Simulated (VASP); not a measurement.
Calculation: HSE06 screened hybrid, VASP's PBE PAW potentials (set 64) (plane waves; VASP).

Input for VASP

### KPOINTS
```
Automatic mesh
0
Gamma
1 1 1
0 0 0
```

### POSCAR
```
AlC62
1.0
  7.1465551589   0.0000000000   0.0000000000
  0.0000000000   7.1465551589   0.0000000000
  0.0000000000   0.0000000000   7.1465551589
C Al
62 1
Cart
  3.5639107347   7.1457944102   0.0045635879
  4.4332118805   0.9214546486   0.9266160708
  5.3383026958   1.8052233814   0.0287956233
  6.2218535931   2.7104776099   0.9268208525
  5.3385375809   0.0235045082   1.8105317432
  6.2221590947   0.9213042758   2.7157503483
  7.1354698570   0.0079396913   0.0133425049
  0.8681762273   0.9038163223   0.9089144539
  1.7609611577   1.7845383771   7.1430946525
  2.6442767475   2.6742948905   0.8831325944
  3.5684154371   3.5752518853   0.0034132190
  4.4692198673   4.4995770193   0.8830290058
  5.3590424212   5.3826749386   7.1431135516
  6.2397140121   6.2751737124   0.9087782320
  1.7610441828   7.1384369695   1.7898413919
  2.6444921175   0.8783458939   2.6794193808
  3.4621604728   1.7488990133   1.7540566893
  5.3949059711   3.6814938886   1.7540077625
  6.2654108105   4.4995931605   2.6795515763
  3.5685281290   7.1449453466   3.5800371965
  4.4691750076   0.8782805215   4.5046354175
  5.3949619651   1.7489325413   3.6863993970
  6.2655198462   2.6744218712   4.5043783037
  5.3590144289   7.1379375054   5.3875339522
  6.2393593036   0.9037259026   6.2802267514
  7.1441026034   3.5793309354   0.0047654080
  0.8748475908   4.4759871726   0.8829397317
  1.7871186988   5.3561365319   7.1365913016
  2.6678016749   6.2686367834   0.8825996972
  7.1199278698   1.8055440824   1.8109657485
  0.8801311691   2.6856248768   2.6907876076
  1.7606882672   3.5858201890   1.7658795428
  2.6320264950   4.5117796850   2.5839849900
  3.5574329649   5.3829477604   1.7659671874
  4.4582612803   6.2635829904   2.6907283298
  7.1444133685   7.1460588764   3.5849601246
  0.8749212068   0.8778025527   4.4812848725
  1.7605862502   1.7610707359   3.5913424758
  2.6319134200   2.5789418225   4.5171538580
  4.5646535262   4.5117023107   4.5167991016
  5.3829893562   5.3830297429   3.5912125450
  6.2658996820   6.2684836691   4.4810017774
  1.7873071677   7.1315323817   5.3613101318
  2.6676003357   0.8775608813   6.2737141707
  3.5576223765   1.7609041740   5.3879592958
  4.4580547734   2.6853733746   6.2686260357
  5.3827676237   3.5855852045   5.3880707213
  6.2656857606   4.4755381188   6.2738661272
  0.0056228453   5.3828390971   1.7899917440
  0.8822374090   6.2613089308   2.6864341470
  7.1454873335   3.5751440531   3.5803490972
  0.9067935786   4.4546092076   4.4596581166
  1.8050538044   5.3389832994   3.5543090198
  2.6894804626   6.2367871762   4.4596265060
  0.0056632097   1.7846379487   5.3877433898
  0.8822564496   2.6813187043   6.2664153860
  1.8046508966   3.5493117246   5.3440729116
  2.6890399476   4.4544079478   6.2420943046
  3.5944804796   5.3387856414   5.3439450004
  4.4624611156   6.2610651875   6.2660317189
  0.0122941838   5.3563270133   5.3615060460
  0.8920249150   6.2515638253   6.2567537216
  4.0122747183   3.1317080867   3.1365869441
```

**INCAR**
```
SYSTEM  =  AlC62
PREC  =  Normal; ENCUT  =  400; LREAL  =  Auto
LASPH  =  .TRUE.; ISYM  =  0; NELECT  =  252.0
EDIFF  =  1E-5; NELM  =  50; NELMIN  =  4
ALGO  =  Normal
ISMEAR  =  0; SIGMA  =  0.05
GGA  =  PE; LHFCALC  =  .TRUE.; AEXX  =  0.25
HFSCREEN  =  0.2; PRECFOCK  =  Fast
ISPIN  =  2; MAGMOM  =  63*0.0317; NUPDOWN  =  2
ISIF  =  0
LWAVE  =  .FALSE.; LCHARG  =  .FALSE.; LORBIT  =  10
```

POTCAR, in this order: C Al (PBE.64 set). Program: vasp_gam. Read from the step before: WAVECAR.

The cell is charged, with a uniform compensating background. The supercell is sampled at Γ alone, which is coarse: total energies, pressure and levels can be off, energies of defects by several tenths of an eV.

Problem. Predict the energy per atom (σ→0) and the largest force.

Solution. 
The energy per atom (σ→0) comes out as -976.9 kJ/mol-atom, with the cell moment held at 2 μB by NUPDOWN. The largest force comes out as 0.101 eV/Å.

**OSZICAR**
```
...
DAV:   3    -0.637880827745E+03    0.15973E-01   -0.16517E-02   720   0.310E-01    0.440E+00
DAV:   4    -0.637876134481E+03    0.46933E-02   -0.44743E-03   712   0.171E-01    0.263E+00
DAV:   5    -0.637874831079E+03    0.13034E-02   -0.10809E-03   720   0.874E-02    0.154E+00
DAV:   6    -0.637874454344E+03    0.37674E-03   -0.25484E-04   704   0.436E-02    0.888E-01
DAV:   7    -0.637874343229E+03    0.11111E-03   -0.61693E-05   688   0.222E-02    0.509E-01
DAV:   8    -0.637874309856E+03    0.33373E-04   -0.14244E-05   416   0.114E-02    0.296E-01
DAV:   9    -0.637874300339E+03    0.95165E-05   -0.58783E-06   400   0.800E-03
   1 F= -.63787430E+03 E0= -.63787430E+03  d E =-.203831E-16  mag=     2.0000
```

The cell is a supercell with a defect, built from C (diamond): Al_C-vac_C, charge -1. The cell's shape comes from a PBE relaxation.
